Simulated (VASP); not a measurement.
Computed with PBE GGA, VASP's PBE PAW potentials (set 64) (plane waves; VASP).

Input for VASP

**INCAR**
```
LREAL  =  .False.   # projection in real space or not
LMAXMIX  =  6   # l cut-off of mixed one-centre charges
LCHARG  =  .False.
LWAVE  =  .False.
SYSTEM  =  Cu3Au
NSW  =  60   # most ionic steps
SIGMA  =  0.1   # width (eV)
IBRION  =  2   # conjugate gradients
ENCUT  =  480   # plane-wave cut-off (eV)
ALGO  =  Normal   # blocked Davidson
LASPH  =  .True.   # aspherical one-centre terms
ISMEAR  =  1   # Methfessel-Paxton
PREC  =  Accurate
EDIFF  =  1E-6   # SCF stop (eV)
EDIFFG  =  -0.02   # ionic stop
NELM  =  100   # most electronic steps
ISIF  =  3   # ions, shape and volume
GGA  =  PE   # PBE
```

KPOINTS:
```
Regular mesh
0
G
7 7 7
0 0 0
```

POSCAR:
```
Cu3Au
1
    3.7861629595     0.0000000000    -0.0000000000
    0.0000000000     3.7861629595    -0.0000000000
    0.0000000000    -0.0000000000     3.7861629595
Cu Au
3 1
Direct
  0.0000000000   0.5000000000   0.5000000000
  0.5000000000   0.0000000000   0.5000000000
  0.5000000000   0.5000000000   0.0000000000
  0.0000000000   0.0000000000   0.0000000000
```

POTCAR, in this order: Cu Au (PBE.64 set). Program: vasp_std.

Output of the run:

OSZICAR:
```
       N       E                     dE             d eps       ncg     rms          rms(c)
DAV:   1     0.356646346309E+03    0.35665E+03   -0.19472E+04  1048   0.256E+03
DAV:   2     0.188292643957E+02   -0.33782E+03   -0.32779E+03  1042   0.438E+02
DAV:   3    -0.159780957913E+02   -0.34807E+02   -0.33309E+02  1322   0.177E+02
DAV:   4    -0.171900600488E+02   -0.12120E+01   -0.12034E+01  1432   0.355E+01
DAV:   5    -0.172074362905E+02   -0.17376E-01   -0.17369E-01  1522   0.365E+00    0.151E+01
DAV:   6    -0.157910609567E+02    0.14164E+01   -0.27392E+01  1182   0.118E+02    0.752E+00
DAV:   7    -0.146095591532E+02    0.11815E+01   -0.71834E+00  1284   0.879E+01    0.470E+00
DAV:   8    -0.146105756074E+02   -0.10165E-02   -0.50041E-01  1450   0.806E+00    0.320E+00
DAV:   9    -0.146176843588E+02   -0.71088E-02   -0.34459E-01  1604   0.141E+01    0.207E+00
DAV:  10    -0.145823328379E+02    0.35352E-01   -0.17538E-01  1672   0.114E+01    0.201E-01
DAV:  11    -0.145832731391E+02   -0.94030E-03   -0.15526E-02  1564   0.165E+00    0.209E-01
DAV:  12    -0.145831420905E+02    0.13105E-03   -0.34696E-04  1540   0.222E-01    0.844E-02
DAV:  13    -0.145831031131E+02    0.38977E-04   -0.17535E-04  1456   0.133E-01    0.177E-02
DAV:  14    -0.145831023937E+02    0.71942E-06   -0.11892E-05  1106   0.372E-02    0.114E-02
DAV:  15    -0.145831022466E+02    0.14716E-06   -0.36612E-07   580   0.107E-02
   1 F= -.14583102E+02 E0= -.14582263E+02  d E =-.145831E+02
       N       E                     dE             d eps       ncg     rms          rms(c)
DAV:   1    -0.146209473259E+02   -0.37845E-01   -0.59802E-01  1186   0.142E+01    0.156E+00
DAV:   2    -0.145984332368E+02    0.22514E-01   -0.33661E-01  1124   0.136E+01    0.751E-01
DAV:   3    -0.145844583695E+02    0.13975E-01   -0.81999E-02  1172   0.830E+00    0.321E-01
DAV:   4    -0.145839162026E+02    0.54217E-03   -0.35858E-03  1574   0.920E-01    0.240E-01
DAV:   5    -0.145835888688E+02    0.32733E-03   -0.16855E-03  1642   0.952E-01    0.932E-02
DAV:   6    -0.145834966831E+02    0.92186E-04   -0.29425E-04  1582   0.318E-01    0.415E-02
DAV:   7    -0.145834870582E+02    0.96249E-05   -0.95847E-05  1602   0.139E-01    0.700E-03
DAV:   8    -0.145834862820E+02    0.77616E-06   -0.92409E-06  1054   0.344E-02
   2 F= -.14583486E+02 E0= -.14582647E+02  d E =-.384035E-03
       N       E                     dE             d eps       ncg     rms          rms(c)
DAV:   1    -0.145865851188E+02   -0.30981E-02   -0.48345E-02  1188   0.408E+00    0.434E-01
DAV:   2    -0.145846837057E+02    0.19014E-02   -0.25634E-02  1118   0.378E+00    0.200E-01
DAV:   3    -0.145836882496E+02    0.99546E-03   -0.60864E-03  1172   0.221E+00    0.949E-02
DAV:   4    -0.145836314062E+02    0.56843E-04   -0.25260E-04  1582   0.275E-01    0.670E-02
DAV:   5    -0.145836029137E+02    0.28493E-04   -0.13194E-04  1640   0.268E-01    0.276E-02
DAV:   6    -0.145835956313E+02    0.72824E-05   -0.25003E-05  1576   0.938E-02    0.106E-02
DAV:   7    -0.145835954127E+02    0.21858E-06   -0.69936E-06  1392   0.379E-02
   3 F= -.14583595E+02 E0= -.14582755E+02  d E =-.493166E-03
```

### OUTCAR
```
------------------------ aborting loop because EDIFF is reached ----------------------------------------
  FORCE on cell =-STRESS in cart. coord.  units (eV):
  Direction    XX          YY          ZZ          XY          YZ          ZX
  --------------------------------------------------------------------------------------
  Total        0.0246062      0.0246062      0.0246062     -0.0000000     -0.0000000      0.0000000
  in kB        0.7298417      0.7298417      0.7298417     -0.0000000     -0.0000000      0.0000000
  external PRESSURE =       0.7298417 kB  Pullay stress =       0.0000000 kB
  volume of cell :       54.02
      direct lattice vectors                 reciprocal lattice vectors
     3.780150326 -0.000000000 -0.000000000     0.264539744 -0.000000000 -0.000000000
     0.000000000  3.780150326 -0.000000000     0.000000000  0.264539744 -0.000000000
     0.000000000  0.000000000  3.780150326     0.000000000  0.000000000  0.264539744
  FREE ENERGIE OF THE ION-ELECTRON SYSTEM (eV)
  ---------------------------------------------------
  free  energy   TOTEN  =       -14.5835954127 eV

  energy  without entropy=      -14.5810743885  energy(sigma->0) =      -14.58275507

 reached required accuracy - stopping structural energy minimisation
```
(Selected blocks of OUTCAR.)

### CONTCAR
```
Cu3Au
   1.00000000000000
     3.7801503259177287   -0.0000000000000000   -0.0000000000000000
     0.0000000000000000    3.7801503259177287   -0.0000000000000000
     0.0000000000000000    0.0000000000000000    3.7801503259177287
  Cu              Au
     3     1
Direct
     0.0000000000000000    0.5000000000000000    0.5000000000000000
     0.5000000000000000    0.0000000000000000    0.5000000000000000
     0.5000000000000000    0.5000000000000000    0.0000000000000000
     0.0000000000000000    0.0000000000000000    0.0000000000000000
```

The compound is Cu3Au in the L1_2 structure. This run relaxes it. Symmetry was kept, so distortions that lower it aren't found. The start is the result of an earlier pass.
